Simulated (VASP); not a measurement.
# GaBi2Sb (alpha-NaFeO2 type (invented)) (R-3m) in VASP: single point with PBEsol

Aim: the single point of GaBi2Sb (alpha-NaFeO2 type (invented)) with PBEsol.

Everything below comes from runs of VASP 6.6.1. Logs are shortened: lines on timing, memory, paths and dates and some standing lists are left out, and cuts for length are marked.

**1. The cell of the first run**

Symmetry: R-3m, No. 166, trigonal system. The conventional cell has a = 4.333 Å, b = 4.333 Å, c = 20.933 Å, α = 90.00°, β = 90.00°, γ = 120.00°. Within 3.9 Å of Ga (site symmetry -3m) lie 6 Bi at 2.96 Å. Sb (site symmetry -3m) has 6 Bi at 3.14 Å within 4.1 Å. Within 3.9 Å of Bi (site symmetry 3m) lie 3 Ga at 2.96 Å and 3 Sb at 3.14 Å.

**2. Single point, PBEsol**

The input, INCAR:

```
SYSTEM = GaBi2Sb
PREC = Accurate
ENCUT = 520
EDIFF = 1E-6
ISMEAR = 0
SIGMA = 0.1
LREAL = .False.
LASPH = .True.
NELM = 60
ALGO = Fast
ISIF = 2
LWAVE = .False.
LCHARG = .False.
GGA = PS
NBANDS = 32
```

The input, KPOINTS:

```
Automatic mesh
0
Gamma
  6 6 6
  0 0 0
```

The input, POSCAR:

```
GaBi2Sb
1.0
    2.1662910875      1.2507089084      6.9777537592
   -2.1662910875      1.2507089084      6.9777537592
    0.0000000000     -2.5014173191      6.9777538484
Ga Sb Bi
1 1 2
Direct
    1.0000000000      0.0000000000      0.0000000000
    0.5000000000      0.5000000000      0.5000000000
    0.2576287112      0.2576287112      0.2576287112
    0.7423712888      0.7423712888      0.7423712888
```

Potentials or basis: VASP PAW PBE potentials, release 64 (Ga_d, Sb, Bi_d).

The run is started by

```bash
$ cat potpaw_PBE.64/Ga_d/POTCAR potpaw_PBE.64/Sb/POTCAR potpaw_PBE.64/Bi_d/POTCAR > POTCAR
$ mpirun -np 1 vasp_std > vasp.out
```

OUTCAR:

```text
SYSTEM = GaBi2Sb
   PREC = Accurate
   ENCUT = 520
   EDIFF = 1E-6
   ISMEAR = 0
   LREAL = .False.
   LASPH = .True.
   NELM = 60
   ISIF = 2
   GGA = PS

 ion  position               nearest neighbor table
   1  0.000  0.000  0.000-   4 2.96   3 2.96   4 2.96   4 2.96   3 2.96   3 2.96
   2  0.500  0.500  0.500-   3 3.14   4 3.14   3 3.14   3 3.14   4 3.14   4 3.14
   3  0.258  0.258  0.258-   1 2.96   1 2.96   1 2.96   2 3.14   2 3.14   2 3.14
   4  0.742  0.742  0.742-   1 2.96   1 2.96   1 2.96   2 3.14   2 3.14   2 3.14

  LATTYP: Found a trigonal (rhomboedric) cell.
 ALAT       =     7.4125661800
 COS(alpha) =     0.8291848235

  Lattice vectors:

 A1 = (   2.1662910875,   1.2507089084,   6.9777537592)
 A2 = (  -2.1662910875,   1.2507089084,   6.9777537592)
 A3 = (   0.0000000000,  -2.5014173191,   6.9777538484)

Analysis of symmetry for initial positions (statically):
=====================================================================
 Subroutine PRICEL returns:
 Original cell was already a primitive cell.

 Routine SETGRP: Setting up the symmetry group for a
 trigonal (rhombohedral) supercell.

 Subroutine GETGRP returns: Found 12 space group operations
 (whereof 12 operations were pure point group operations)
 out of a pool of 12 trial point group operations.

The static configuration has the point symmetry D_3d.

Analysis of symmetry for dynamics (positions and initial velocities):
=====================================================================
 Subroutine PRICEL returns:
 Original cell was already a primitive cell.

 Routine SETGRP: Setting up the symmetry group for a
 trigonal (rhombohedral) supercell.

 Subroutine GETGRP returns: Found 12 space group operations
 (whereof 12 operations were pure point group operations)
 out of a pool of 12 trial point group operations.

The dynamic configuration has the point symmetry D_3d.

 Subroutine INISYM returns: Found 12 space group operations
 (whereof 12 operations are pure point group operations),
 and found     1 'primitive' translations

----------------------------------------------------------------------------------------

                                     Primitive cell

  volume of cell :     113.4331

  direct lattice vectors                    reciprocal lattice vectors
     2.166291087  1.250708908  6.977753759     0.230809240  0.133257778  0.047770862
[... 85 lines left out ...]
   LNONCOLLINEAR =      F non collinear calculations
   LSORBIT =      F    spin-orbit coupling
   LASPH  =      T    aspherical Exc in radial PAW
   ENCUT  =  520.0 eV  38.22 Ry    6.18 a.u.  13.78 13.78 13.78*2*pi/ulx,y,z
   NELM   =     60;   NELMIN=  2; NELMDL= -5     # of ELM steps
   EDIFF  = 0.1E-05   stopping-criterion for ELM
   LREAL  =      F    real-space projection
   EDIFFG = 0.1E-04   stopping-criterion for IOM
   NSW    =      0    number of steps for IOM
   IBRION =     -1    ionic relax: 0-MD 1-quasi-New 2-CG
   NFREE  =      0    steps in history (QN), initial steepest desc. (CG)
   ISIF   =      2    stress and relaxation
   ISYM   =      2    0-nonsym 1-usesym 2-fastsym
   POTIM  = 0.5000    time-step for ionic-motion
   TEBEG  =    0.0;   TEEND  =   0.0 temperature during run
   PSTRESS=    0.0 pullay stress
   NELECT =      48.0000    total number of electrons
   NUPDOWN=      -1.0000    fix difference up-down
   EMIN   =  10.00;   EMAX   =-10.00  energy-range for DOS
   EFERMI =   0.00;   METHOD = LEGACY
   ISMEAR =     0;   SIGMA  =   0.10  broadening in eV -4-tet -1-fermi 0-gaus
   EFERMI_NEDOS =   21; number of points for ismear=-14 and -15
   IALGO  =     68    algorithm
   IMIX   =      4    mixing-type and parameters
     AMIX     =   0.40;   BMIX     =  1.00
     AMIX_MAG =   1.60;   BMIX_MAG =  1.00
  volume/ion in A,a.u.               =      28.36       191.37
  Fermi-wavevector in a.u.,A,eV,Ry     =   1.229066  2.322598 20.553012  1.510604
  Thomas-Fermi vector in A             =   2.363968
   LORBIT       =      0    0 simple, 1 ext, 2 COOP (PROOUT), +10 PAW based schemes
   GGA     = PS    functional components
   LHFCALC =     F    Hartree Fock is set to
   AEXX    =    0.0000 exact exchange contribution
   IVDW    =     0    specifies the selected vdW correction
   LEPSILON=     F    determine dielectric tensor
   LRPA    =     F    only Hartree local field effects (RPA)
 non-spin polarized calculation
 RMM-DIIS sequential band-by-band and
 Gauss-broadening in eV      SIGMA  =   0.10
  energy-cutoff  :      520.00
  volume of cell :      113.43
 maximum number of plane-waves:      3072
   NGX = 27   NGY = 27   NGZ = 27

 number of electron      47.9999997 magnetization

 Free energy of the ion-electron system (eV)
  ---------------------------------------------------
  ext. energy  EPLUGINS =         0.00000000
  ---------------------------------------------------
  free energy    TOTEN  =       -16.22207014 eV

  energy without entropy =      -16.20873928  energy(sigma->0) =      -16.21540471

 E-fermi :   6.7273     XC(G=0): -10.2007

 val. band max:        6.7104155509   @ k =  -0.3333   0.3333   0.1667
 cond. band min:       6.7472036300   @ k =   0.1667   0.1667  -0.0000
 fundamental gap:      0.0367880792
 Fermi energy:         6.7272972167

 k-point     1 :       0.0000    0.0000    0.0000
  band No.  band energies     occupation
      1     -15.9215      2.00000
      2     -15.9215      2.00000
      3     -15.9186      2.00000
      4     -15.9186      2.00000
      5     -15.9039      2.00000
      6     -15.9028      2.00000
[... 829 lines left out ...]
     31      12.6838      0.00000
     32      13.0990      0.00000

 [... further k-points ...]
[... 5 lines left out ...]
  --------------------------------------------------------------------------------------
  -------------------------------------------------------------------------------------
  Total       -0.0959611     -0.0959611     -0.2705538      0.0000000     -0.0000000      0.0000000
  in kB       -1.3553952     -1.3553952     -3.8214158      0.0000000     -0.0000001      0.0000000
  external PRESSURE =      -2.1774020 kB  Pullay stress =       0.0000000 kB

 VOLUME and BASIS-vectors are now :
 -----------------------------------------------------------------------------
  energy-cutoff  :      520.00
  volume of cell :      113.43
      direct lattice vectors                 reciprocal lattice vectors
     2.166291087  1.250708908  6.977753759     0.230809240  0.133257778  0.047770862
    -2.166291087  1.250708908  6.977753759    -0.230809240  0.133257778  0.047770862
     0.000000000 -2.501417319  6.977753848     0.000000000 -0.266515553  0.047770871

 POSITION                                       TOTAL-FORCE (eV/Angst)
 -----------------------------------------------------------------------------------
      0.00000      0.00000      0.00000         0.000000      0.000000      0.000000
      0.00000      0.00000     10.46663         0.000000      0.000000      0.000000
      0.00000      0.00000      5.39301         0.000000     -0.000000     -0.030885
      0.00000      0.00000     15.54025         0.000000      0.000000      0.030885
 -----------------------------------------------------------------------------------
    total drift:                                0.000000      0.000000     -0.000000

  FREE ENERGIE OF THE ION-ELECTRON SYSTEM (eV)
  ---------------------------------------------------
  free  energy   TOTEN  =       -16.2220701424 eV

  energy  without entropy=      -16.2087392848  energy(sigma->0) =      -16.21540471
```

OSZICAR:

```text
N       E                     dE             d eps       ncg     rms          rms(c)
DAV:   1     0.465158251335E+03    0.46516E+03   -0.23820E+04  2096   0.194E+03
DAV:   2     0.336596521050E+02   -0.43150E+03   -0.41847E+03  2176   0.504E+02
DAV:   3    -0.143131712735E+02   -0.47973E+02   -0.47125E+02  2496   0.164E+02
DAV:   4    -0.161916143367E+02   -0.18784E+01   -0.18747E+01  2472   0.360E+01
DAV:   5    -0.162766023552E+02   -0.84988E-01   -0.84977E-01  3128   0.699E+00    0.227E+00
RMM:   6    -0.162288551255E+02    0.47747E-01   -0.88684E-02  2712   0.273E+00    0.130E+00
RMM:   7    -0.162218945255E+02    0.69606E-02   -0.51952E-02  2718   0.179E+00    0.331E-01
RMM:   8    -0.162218992310E+02   -0.47055E-05   -0.90950E-03  3197   0.754E-01    0.527E-02
RMM:   9    -0.162220330233E+02   -0.13379E-03   -0.19736E-03  3352   0.295E-01    0.332E-02
RMM:  10    -0.162220518889E+02   -0.18866E-04   -0.39193E-04  3464   0.147E-01    0.116E-02
RMM:  11    -0.162220654960E+02   -0.13607E-04   -0.19407E-04  3575   0.828E-02    0.722E-03
RMM:  12    -0.162220678898E+02   -0.23938E-05   -0.50932E-05  3160   0.498E-02    0.319E-03
RMM:  13    -0.162220690510E+02   -0.11612E-05   -0.27676E-05  2965   0.310E-02    0.128E-03
RMM:  14    -0.162220699835E+02   -0.93247E-06   -0.11086E-05  2383   0.199E-02    0.125E-03
RMM:  15    -0.162220701424E+02   -0.15893E-06   -0.44722E-06  1965   0.139E-02
   1 F= -.16222070E+02 E0= -.16215405E+02  d E =-.133309E-01
```

Run time: 2.9 min. Hardware: 1 thread of Intel Xeon 6975P-C (Granite Rapids), shared host; peak memory 0.49 GiB.

What came out:

```yaml
Free_energy: -16.2221 eV
Pressure: -0.2 GPa
Largest_force: 0.031 eV/Å
Band_gap_on_the_k_mesh: zero (band 24 reaches 7.57 eV, above the bottom of band 25 at 5.50 eV)
```

Forces in eV/Å, atoms in the order of the input:
```
Ga   0.000  0.000  0.000
Sb   0.000  0.000  0.000
Bi   0.000  0.000 -0.031
Bi   0.000  0.000  0.031
```

Stress tensor (GPa, compression positive):
```
-0.14  0.00  0.00
 0.00 -0.14  0.00
 0.00  0.00 -0.38
```

Levels at points of the mesh, in eV from the Fermi level:
| k point | band 21 | band 22 | band 23 | band 24 | band 25 | band 26 | band 27 | band 28 |
| --- | --- | --- | --- | --- | --- | --- | --- | --- |
| (0.00, 0.00, 0.00) | -0.88 | -0.88 | 0.06 | 0.06 | 0.81 | 0.81 | 1.26 | 1.26 |
| (0.50, 0.00, 0.00) | -3.30 | -2.26 | -1.88 | -1.84 | -1.22 | 3.37 | 3.67 | 4.52 |
| (0.50, 0.50, 0.00) | -2.96 | -2.92 | 0.18 | 0.19 | 0.69 | 0.76 | 0.89 | 1.42 |
| (0.50, 0.50, 0.50) | -0.96 | -0.21 | -0.20 | -0.20 | 0.84 | 1.81 | 1.81 | 2.50 |

Caveat: the PAW data sets were made with another functional, which shifts forces and pressure a little; spin-orbit coupling is left out, which moves the levels of the heavy elements.
